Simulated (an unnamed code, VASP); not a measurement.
# BaH2: VASP beside the unnamed code, part 2 of 2

Wanted: the spread between two codes on one cell, functional and k mesh. The cell is generated by rule, not measured, and may not be a known phase. The cell is taken from a series of VASP runs on this material, whose earlier steps may have relaxed, scaled or displaced it; both programs get it as it stands.

VASP 6.6.1 and the unnamed code.

So far: The starting structure; VASP: zone-centre phonons, PBEsol.

### 2. VASP: zone-centre phonons, PBEsol (continued)

Level of this step: PBEsol; plane waves and PAW (Ba_sv, H); invented cell (VASP).

Numbers of over 12 decimals in the logs are rounded to 6 here.

OUTCAR, selected parts (step 2):

```text
ion  position               nearest neighbor table
   1  0.000  0.000  0.000-   2 2.53   3 2.53   2 2.53   3 2.53   3 2.53   2 2.53
   2  0.333  0.667  0.193-   1 2.53   1 2.53   1 2.53
   3  0.667  0.333  0.807-   1 2.53   1 2.53   1 2.53

  LATTYP: Found a hexagonal cell.
 ALAT       =     3.8890879980
 C/A-ratio  =     1.5621734461

 Subroutine GETGRP returns: Found 12 space group operations
 (whereof 12 operations were pure point group operations)

The static configuration has the point symmetry D_3d.

 Found    131 irreducible k-points:

   k-points           NKPTS =    131   k-points in BZ     NKDIM =    131   number of bands    NBANDS=     12

   dimension x,y,z NGX =    28 NGY =   28 NGZ =   40
   dimension x,y,z NGXF=    56 NGYF=   56 NGZF=   80

   ENCUT  =  400.0 eV  29.40 Ry    5.42 a.u.   6.34  6.34  9.91*2*pi/ulx,y,z

   NELECT =      12.0000    total number of electrons

 k-points in reciprocal lattice and weights: Automatic mesh
   0.00000000  0.00000000  0.00000000       0.001
   0.08333333 -0.00000000  0.00000000       0.005
   0.16666667 -0.00000000  0.00000000       0.005
   0.25000000 -0.00000000  0.00000000       0.005
   0.33333333 -0.00000000  0.00000000       0.005
   0.41666667 -0.00000000  0.00000000       0.005
   0.50000000 -0.00000000  0.00000000       0.003
   0.08333333  0.08333333  0.00000000       0.005
   0.16666667  0.08333333  0.00000000       0.010
[...]
0.33333333  0.25000000  0.50000000       0.010
   0.33333333  0.33333333  0.50000000       0.002

 average (electrostatic) potential at core
       1 -39.6586       2 -34.1016       3 -34.1016

  Total        3.0673918      3.0673918     -0.2380719      0.0000000     -0.0000000     -0.0000000
  in kB       61.7556430     61.7556430     -4.7930897      0.0000000     -0.0000000     -0.0000000
  external PRESSURE =      39.5727321 kB  Pullay stress =       0.0000000 kB

  energy-cutoff  :      400.00
  volume of cell :       79.58
      direct lattice vectors                 reciprocal lattice vectors
     3.889087998  0.000000000  0.000000000     0.257129692  0.148453897  0.000000000
    -1.944543999  3.368049003  0.000000000     0.000000000  0.296907794  0.000000000
     0.000000000  0.000000000  6.075430000     0.000000000  0.000000000  0.164597403

 POSITION                                       TOTAL-FORCE (eV/Angst)
 -----------------------------------------------------------------------------------
      0.00000      0.00000      0.00000        -0.000000      0.000000      0.000000
     -0.00000      2.24537      1.17484         0.000000      0.000000     -0.000243
      1.94454      1.12268      4.90059        -0.000000     -0.000000      0.000243
 -----------------------------------------------------------------------------------
    total drift:                               -0.000000     -0.000000     -0.000000

 MACROSCOPIC STATIC DIELECTRIC TENSOR (including local field effects in DFT)
 ------------------------------------------------------
           3.802393     0.000000     0.000000
           0.000000     3.802393     0.000000
           0.000000     0.000000     2.500566
 ------------------------------------------------------

 PIEZOELECTRIC TENSOR (including local field effects)  for field in x, y, z        (C/m^2)
          XX          YY          ZZ          XY          YZ          ZX
  --------------------------------------------------------------------------------
  x     0.00000     0.00000     0.00000     0.00000     0.00000     0.00000
  y     0.00000     0.00000     0.00000     0.00000     0.00000     0.00000
  z     0.00000     0.00000     0.00000     0.00000     0.00000     0.00000

 BORN EFFECTIVE CHARGES (including local field effects) (in |e|, cummulative output)
 ---------------------------------------------------------------------------------
 ion    1
    1     2.56462     0.00000     0.00000
    2     0.00000     2.56462    -0.00000
    3     0.00000    -0.00000     1.60456
 ion    2
    1    -1.28231     0.00000     0.00000
    2     0.00000    -1.28231     0.00000
    3    -0.00000     0.00000    -0.80228
 ion    3
    1    -1.28231     0.00000     0.00000
    2     0.00000    -1.28231     0.00000
    3    -0.00000     0.00000    -0.80228

 Eigenvectors and eigenvalues of the dynamical matrix
 ----------------------------------------------------

   1 f  =   27.702217 THz   174.058160 2PiTHz  924.046480 cm-1   114.567110 meV
             X         Y         Z           dx          dy          dz
      0.000000  0.000000  0.000000    -0.000000    0.000000   -0.000000
     -0.000000  2.245366  1.174836     0.707107    0.000000    0.000000
      1.944544  1.122683  4.900594    -0.707107   -0.000000    0.000000

   2 f  =   27.702217 THz   174.058160 2PiTHz  924.046480 cm-1   114.567110 meV
             X         Y         Z           dx          dy          dz
      0.000000  0.000000  0.000000     0.000000    0.000000   -0.000000
     -0.000000  2.245366  1.174836    -0.000000    0.707107   -0.000000
      1.944544  1.122683  4.900594     0.000000   -0.707107    0.000000

   3 f  =   23.610265 THz   148.347672 2PiTHz  787.553680 cm-1    97.644168 meV
             X         Y         Z           dx          dy          dz
      0.000000  0.000000  0.000000    -0.000000   -0.000000    0.000000
     -0.000000  2.245366  1.174836     0.000000    0.000000    0.707107
      1.944544  1.122683  4.900594     0.000000    0.000000   -0.707107

   4 f  =   20.813402 THz   130.774461 2PiTHz  694.260358 cm-1    86.077275 meV
             X         Y         Z           dx          dy          dz
      0.000000  0.000000  0.000000    -0.119795   -0.000000    0.000000
     -0.000000  2.245366  1.174836     0.702015    0.000000   -0.000000
      1.944544  1.122683  4.900594     0.702015    0.000000    0.000000

   5 f  =   20.813402 THz   130.774461 2PiTHz  694.260358 cm-1    86.077275 meV
             X         Y         Z           dx          dy          dz
      0.000000  0.000000  0.000000     0.000000   -0.119795    0.000000
     -0.000000  2.245366  1.174836    -0.000000    0.702015   -0.000000
      1.944544  1.122683  4.900594    -0.000000    0.702015    0.000000

   6 f  =   14.475641 THz    90.953137 2PiTHz  482.855422 cm-1    59.866415 meV
             X         Y         Z           dx          dy          dz
      0.000000  0.000000  0.000000    -0.000000   -0.000000    0.119740
     -0.000000  2.245366  1.174836     0.000000    0.000000   -0.702019
      1.944544  1.122683  4.900594     0.000000    0.000000   -0.702019

   7 f/i=    0.000330 THz     0.002071 2PiTHz    0.010994 cm-1     0.001363 meV
             X         Y         Z           dx          dy          dz
      0.000000  0.000000  0.000000    -0.910647   -0.395439   -0.000000
     -0.000000  2.245366  1.174836    -0.077699   -0.033740   -0.000000
      1.944544  1.122683  4.900594    -0.077699   -0.033740   -0.000000

   8 f/i=    0.000330 THz     0.002071 2PiTHz    0.010994 cm-1     0.001363 meV
             X         Y         Z           dx          dy          dz
      0.000000  0.000000  0.000000    -0.395439    0.910647    0.000000
     -0.000000  2.245366  1.174836    -0.033740    0.077699    0.000000
      1.944544  1.122683  4.900594    -0.033740    0.077699    0.000000

   9 f/i=    0.001034 THz     0.006495 2PiTHz    0.034482 cm-1     0.004275 meV
             X         Y         Z           dx          dy          dz
      0.000000  0.000000  0.000000     0.000000   -0.000000    0.992805
     -0.000000  2.245366  1.174836     0.000000   -0.000000    0.084669
      1.944544  1.122683  4.900594     0.000000   -0.000000    0.084669

 MACROSCOPIC STATIC DIELECTRIC TENSOR IONIC CONTRIBUTION
 ------------------------------------------------------
           4.281022     0.000000    -0.000000
           0.000000     4.281022    -0.000000
          -0.000000    -0.000000     3.466500
 ------------------------------------------------------

 ELASTIC MODULI CONTR FROM IONIC RELAXATION (kBar)
 Direction    XX          YY          ZZ          XY          YZ          ZX
 --------------------------------------------------------------------------------
 XX        -290.8917     18.0035   -136.5326      0.0000    162.7467     -0.0000
 YY          18.0035   -290.8917   -136.5326     -0.0000   -162.7467      0.0000
 ZZ        -136.5326   -136.5326   -136.6212      0.0000      0.0000     -0.0000
 XY           0.0000     -0.0000      0.0000   -154.4476     -0.0000    162.7439
 YZ         162.7467   -162.7467      0.0000     -0.0000   -171.4918      0.0000
 ZX          -0.0000      0.0000     -0.0000    162.7439      0.0000   -171.4859
 --------------------------------------------------------------------------------

 PIEZOELECTRIC TENSOR IONIC CONTR  for field in x, y, z        (C/m^2)
          XX          YY          ZZ          XY          YZ          ZX
  --------------------------------------------------------------------------------
  x    -0.00000    -0.00000    -0.00000    -0.00000     0.00000     0.00000
  y     0.00000    -0.00000    -0.00000    -0.00000    -0.00000     0.00000
  z     0.00000     0.00000     0.00000    -0.00000     0.00000     0.00000
```

The dielectric response converges more slowly with the mesh than energies do, so tensor and charges may still move on a finer one.

### 3. The unnamed code: zone-centre phonons, PBEsol

The unnamed code runs on its default PAW (the set named soft_2) files.

The same cell, functional and mesh now go to the unnamed code, which takes its cutoff from its data sets.

input.yaml reads:

```yaml
crystal:
  lattice:
    - [3.889087998, 0.0, 0.0]
    - [-1.944543999, 3.368049003, 0.0]
    - [0.0, 0.0, 6.07543]
  atoms:
    - { symbol: Ba, position: [0.0, 0.0, 0.0] }
    - { symbol: H, position: [0.333333333, 0.666666667, 0.1933749905] }
    - { symbol: H, position: [0.666666667, 0.333333333, 0.8066250095] }
hamiltonian:
  xc: pbesol
  pseudopotentials: { kind: paw }
kpoints:
  mp_grid: { grid: [12, 12, 8] }
scf:
  occupations: { method: fixed }
phonons:
  method: dfpt
  qpoints: [[0, 0, 0]]
  dielectric: true
  rigid_motions: translations
```

Started as:

```bash
dft run input.yaml --threads 4 --pin off --max-ram 9216MiB --backend cpu --events-out ev --progress --plain --runs-dir out
```

What it wrote:

```text
Engine: dft, aarch64-unknown-linux-gnu
Pseudopotentials: kind: paw
Pseudopotential: Ba, paw, valence charge 10, recommended cutoff 420 eV (normal), Ba.paw
Pseudopotential: H, paw, valence charge 1, recommended cutoff 420 eV (normal), H.paw
Functional definition: PBEsol
  exchange = pbesol_x
  correlation = pbesol_c
Crystal: 3 atoms, lattice volume = 79.580 Å³
Basis set: ecut = 420 eV, 1545 PW (Γ), exchange–correlation on 54×54×90 points (8 copies of the dense FFT grid, shifted against one another)
Bands: 10, of which v1, the nominal top of the filled ones, is band 6 counted from 1 (5 counted from 0)
Symmetry: 12 space group operations
k-points: 320 of 1152 (irreducible under 2 space group operations, time reversal used)
Non-local potential: Ba, projectors of the file, l = 0: 3, l = 1: 2, l = 2: 2, l = 3: 2
Non-local potential: H, projectors of the file, l = 0: 2, l = 1: 1
PAW form: soft (Blöchl's): semilocal exchange-correlation on the pseudo side does not see the compensation charge
PAW frozen core: Ba, regenerated for the run's functional, and the local potential with it (the file was generated under x = pbe(κ = 0.804, μ = 0.219515), c = pbe(β = 0.066725))
PAW one-centre angular grid: Ba, 194 points (default); XC on 64 Gauss nodes
PAW one-centre angular grid: H, 110 points (default); XC on 64 Gauss nodes
Initial density: superposition of atomic densities (neutral atoms: chi_scale 0, normalization atom), corrected by the library's trained network
Initial wavefunctions: pseudopotential atomic-orbital guess
Functional: x = pbesol(κ = 0.804, μ = 0.123457), c = pbesol(β = 0.046)
SCF iter   1: F=—  HF=-5894.392100 eV  |F-HF|=—  |Δ(HF+E_count)|=         —  Δρ=2.75e-3  dr2=5.04e-3  ethr=1.77e-3  ⟨swp⟩=4.9  Hψ=20847  notcnv=0  defer=610
preconditioner: auto → none  [insulator: Δε(μ)=1.455 eV  Ē_g=11.942 eV  n_scr=8 (ndim 8)  ℏωp=13.2 eV  f_vac=0.224  ε∞_Penn≈2.2]
SCF iter   2: F=—  HF=-5894.391938 eV  |F-HF|=—  |Δ(HF+E_count)|=   1.62e-4  Δρ=9.46e-4  dr2=3.67e-4  ethr=4.20e-5  ⟨swp⟩=3.1  Hψ=8050  notcnv=0  defer=635
SCF iter   3: F=—  HF=-5894.392300 eV  |F-HF|=—  |Δ(HF+E_count)|=   3.62e-4  Δρ=3.74e-4  dr2=5.08e-5  ethr=3.05e-6  ⟨swp⟩=2.6  Hψ=4849  notcnv=0  defer=635
SCF iter   4: F=—  HF=-5894.392387 eV  |F-HF|=—  |Δ(HF+E_count)|=   8.75e-5  Δρ=2.39e-5  dr2=4.18e-7  ethr=4.24e-7  ⟨swp⟩=2.7  Hψ=5078  notcnv=0  defer=606
SCF iter   5: F=—  HF=-5894.392388 eV  |F-HF|=—  |Δ(HF+E_count)|=   1.09e-6  Δρ=4.84e-6  dr2=2.00e-8  ethr=3.48e-9  ⟨swp⟩=2.1  Hψ=4981  notcnv=0  defer=155
SCF iter   6: F=—  HF=-5894.392388 eV  |F-HF|=—  |Δ(HF+E_count)|=   8.66e-8  Δρ=9.51e-7  dr2=6.85e-10  ethr=1.67e-10  ⟨swp⟩=2.0  Hψ=4905  notcnv=0  defer=164
SCF iter   7: F=-5894.392388 eV  HF=-5894.392388 eV  |F-HF|=4.00e-11  |Δ(HF+E_count)|=   2.92e-9  Δρ=8.09e-8  dr2=9.66e-12  ethr=1.00e-12  ⟨swp⟩=11.2  Hψ=30021  notcnv=0
SCF 1 converged in 7 iterations: F = -5894.392388 eV  dr2 = 9.66e-12
  greatest PAW one-centre occupation: 0.957 electrons in one spin orbital (limit 2), on the Ba atom at site 0 (counted from 0), in its partial waves of l = 0
DFPT response loops at Γ: preconditioner auto → none (the input reference at scf.mixing.eps_inf says where Resta's filter doesn't serve); β = 0.50; Broyden in place of MSR1
── the response to a field inside a basis, on 12×12×8 k-points: an SCF that follows is theirs, and a resumed run solves both again ──
Bands: 7, of which v1, the nominal top of the filled ones, is band 6 counted from 1 (5 counted from 0)
k-points: 312 of 1152 (irreducible under 4 space group operations)
Initial density: handed on by an earlier stage of this run
Initial wavefunctions: pseudopotential atomic-orbital guess (no wavefunctions were taken with the density)
Eigensolver: Dense (312 Hₖ)
SCF iter   1: F=—  HF=-5894.392206 eV  |F-HF|=—  |Δ(HF+E_count)|=         —  Δρ=1.68e-4  dr2=4.07e-6  ethr=1.00e-1
preconditioner: auto → none  [insulator: Δε(μ)=1.588 eV  Ē_g=10.111 eV  n_scr=8 (ndim 8)  ℏωp=13.2 eV  f_vac=0.225  ε∞_Penn≈2.7]
SCF iter   2: F=—  HF=-5894.392210 eV  |F-HF|=—  |Δ(HF+E_count)|=   3.73e-6  Δρ=8.21e-5  dr2=9.38e-7  ethr=3.39e-8
SCF iter   3: F=-5894.392211 eV  HF=-5894.392211 eV  |F-HF|=2.30e-9  |Δ(HF+E_count)|=   1.47e-6  Δρ=7.48e-6  dr2=1.94e-8  ethr=7.82e-9
SCF 1 converged in 3 iterations: F = -5894.392211 eV  dr2 = 1.94e-8
DFPT response loops at Γ: mixed as the last ones told, above
SCF converged after 7 iterations
Free energy (F): -5894.392388 eV
Harris-Foulkes:  -5894.392388 eV  (|F-HF|=4.00e-11)
Internal energy: -5894.392388 eV  (E = F + TS)
E sigma→0 (E₀):  -5894.392388 eV
Fermi energy:    2.405642 eV
--- Per-component energies (eV) ---
  E_band       = -102.269597
  E_kinetic    = 197.346256
  E_local      = -582.132585  (includes V_loc(G=0)·N_el)
  E_nonlocal   = 61.304216
  E_hartree    = 209.380522
  E_xc         = -185.135806
  E_vxc        = -159.305075  (∫ρ·V_xc dr)
  E_paw        = -5141.506803  (= ΣΔE_a)
  E_vpaw       = -38.241147  (= ΣTr[D̂ρ^β])
  E_aug_tail   = -0.002334  (compensation charges beyond the density's cutoff)
  E_ewald      = -453.797287
  E_core_change = 0.151433  (= ΣΔE_core)
  E_smearing   = -0.000000  (= −TS)
  E_closure    = 0.000000  (closes the sum)
  Σ components = -5894.392388   (vs F -5894.392388, Δ=0.00e0)
--- Band table (eV; the first three rows and the last of 320) ---
  k-point 0: bands = ["-24.4221", "-9.7854", "-9.0330", "-9.0330", "-0.5438", "2.1236", "4.3313", "6.2035", "6.2035", "8.5006"]
  k-point 1: bands = ["-24.4221", "-9.7871", "-9.0330", "-9.0330", "-0.5150", "2.0501", "4.4696", "6.2055", "6.2055", "8.2867"]
  k-point 2: bands = ["-24.4221", "-9.7912", "-9.0329", "-9.0329", "-0.4414", "1.8846", "4.8376", "6.2102", "6.2102", "7.7122"]
  k-point 319: bands = ["-24.2644", "-10.1419", "-9.6250", "-9.5025", "0.7493", "1.5696", "4.9014", "5.9634", "7.4131", "8.5275"]
--- Phonons (Γ-DFPT): 4 representative perturbations + reference, on 320 of 1152 k-points (Σ response iterations 12) ---
  k mesh reduced under 2 symmetry operations, with k and −k counted as one. Each operation leaves every solved perturbation unchanged. A smaller set is not considered because the run solves the response to a homogeneous field
  ASR residual: 5.220e-5 → 0.000e0 eV/Å²; symmetrization residual: 3.910e-7 eV/Å²
  ASR residual per site (eV/Å²): 5.22e-5 2.85e-5 2.85e-5
  Γ frequencies (cm⁻¹): 0.00 0.00 0.00 484.90 681.65 681.65 773.82 895.77 895.77
  ε∞ (high-frequency dielectric tensor):
        3.666573    -0.000000     0.000000
        0.000000     3.666573    -0.000000
        0.000000    -0.000000     2.450174
  ε⁰ (static dielectric tensor: ions relaxed, cell fixed):
        7.918519     0.000000     0.000000
        0.000000     7.918519    -0.000000
        0.000000    -0.000000     5.737522
  ε⁰ − ε∞ (ionic part):
        4.251947     0.000000     0.000000
        0.000000     4.251947    -0.000000
        0.000000    -0.000000     3.287348
  softest optical mode at Γ: 484.90 cm⁻¹; the repairs (sum rule, projections) moved no ω² at Γ by more than (2.94 cm⁻¹)²
  Born effective charges Z* (e; rows j = field, columns β = displacement):
    site 0:
         2.51957   -0.00000    0.00000
        -0.00000    2.51957   -0.00000
         0.00000    0.00000    1.57595
    site 1:
        -1.25979    0.00000   -0.00000
         0.00000   -1.25979    0.00000
        -0.00000   -0.00000   -0.78798
    site 2:
        -1.25979    0.00000   -0.00000
         0.00000   -1.25979    0.00000
        -0.00000   -0.00000   -0.78798
  Z* charge neutrality: 1.089e-3 e pre-enforcement
  solved inside a basis spanned on kpoints, on 12×12×8 k-points, its susceptibility summed on 16×16×10: ε∞ is read to err by 9.4e-3, Z* by 1.1e-2 e (field_mesh: kpoints solves on kpoints); Z* is corrected for what the basis lacks
  optical modes at Γ without the LO–TO term, one row a degenerate level:
      ω (cm⁻¹)  modes    IR ((D/Å)²/amu)
        484.90      1            28.8394
        681.65      2           147.4295
        773.82      1             0.0000
        895.77      2             0.0000
  optical modes at Γ + LO–TO along q̂ = [1.0000, 0.0000, 0.0000]:
      ω (cm⁻¹)  modes    IR ((D/Å)²/amu)
        484.90      1            28.8394
        681.65      1            73.7148
[...]
optical modes at Γ + LO–TO along q̂ = [0.0000, 1.0000, 0.0000]:
      ω (cm⁻¹)  modes    IR ((D/Å)²/amu)
[...]
681.65      1            73.7148
        773.82      1             0.0000
        895.77      2             0.0000
       1001.74      1            73.7148
  optical modes at Γ + LO–TO along q̂ = [0.0000, 0.0000, 1.0000]:
      ω (cm⁻¹)  modes    IR ((D/Å)²/amu)
        681.65      2           147.4295
        742.01      1            28.8394
        773.82      1             0.0000
        895.77      2             0.0000
--- Phonons (arbitrary-q DFPT): 1 explicit q-point ---
  q = [0, 0, 0] (of the zone-centre solve; hermiticity 1.15e-7, symmetrization 5.76e-8): 0.00 0.00 0.00 484.90 681.65 681.65 773.82 895.77 895.77
  sum rule: each row above includes the acoustic sum rule's correction from the zone centre's row sums; it moved no ω² by more than (2.77 cm⁻¹)²
```

Wall time 60 s (4 threads of Arm Neoverse V1, shared host); peak memory 1.2 GiB; 3.8 min of CPU time.

### 4. Comparison

Known differences besides the potentials themselves: the cutoff is 420 eV in the unnamed code and 400 eV in VASP; the unnamed code makes its cores anew for this functional, VASP keeps those of its PBE data sets; VASP leaves aspherical gradient terms in its spheres out (LASPH is not set), the unnamed code keeps them. Total energies have different zeros and are not compared.

Compared:

```
                                     quantity  unnamed  VASP  difference
                                        ε∞ xx    3.67   3.80     -3.57 %
                                        ε∞ yy    3.67   3.80     -3.57 %
                                        ε∞ zz    2.45   2.50     -2.01 %
Born charge of Ba1 (mean of the diagonal) (e)    2.21   2.24       -0.04
 Born charge of H2 (mean of the diagonal) (e)   -1.10  -1.12       +0.02
                        optical mode 1 (cm⁻¹)   484.9  482.9     +0.42 %
                   optical mode 2 to 3 (cm⁻¹)   681.6  694.3     -1.82 %
                        optical mode 4 (cm⁻¹)   773.8  787.6     -1.74 %
                   optical mode 5 to 6 (cm⁻¹)   895.8  924.0     -3.06 %
```

Modes are paired by rising frequency and degeneracy, not by their patterns, so a pair may still set unlike modes beside each other.

### 5. Other set-ups

Further runs change the set-up of one program: the unnamed code's method, potentials or start, or VASP's data sets, cutoff or form of LDA. The table gives the unnamed code less VASP for each quantity, since a change that brings one quantity closer may part another.

```
                              run  optical mode 1 (%)  optical mode 2 to 3 (%)  optical mode 4 (%)  optical mode 5 to 6 (%)
                         as above                0.42                     -1.8                -1.7                     -3.1
The unnamed code's all-electron LAPW method                0.56                     -1.9                -1.7                     -3.1
```

The further unnamed-code run took 82 s on 4 threads of Arm Neoverse V1, shared host.

### 6. Outcome

```yaml
r_m_s_difference_of_the_optical_zone_centre_modes_each_program_s_sorted_by_frequency_zone_centre_phonons_pbesol: 19 cm⁻¹
difference_in_eps_infinity_xx_zone_centre_phonons_pbesol: -3.6 %
```

In words: The r.m.s. difference of the optical zone-centre modes, each program's sorted by frequency is 19 cm⁻¹ (zone-centre phonons, PBEsol). Among the rows given in per cent, the largest difference of the zone-centre phonons, PBEsol pair is in ε∞ xx, -3.6 %; the dielectric tensor converges slowly with the mesh, which the unnamed code refines and VASP takes as typed. Zone-centre phonons, PBEsol, the unnamed code's all-electron LAPW method: the difference in optical mode 1 goes from 0.42 to 0.56 %. How closely two codes agree says nothing of how well the functional describes the real material.

[Lines on the potential files, build, host, timing and source positions are cut from VASP's logs without a mark.]

[Logs are printed without paths, hosts, clocks, repeated set-up lines and the standing remarks that a program may print on its own settings, such as how far it seeks lower states.]

[Hosts, paths, dates, database ids (printed as entryN), source tags and the programs' standing remarks are cut or masked in the printed files.]
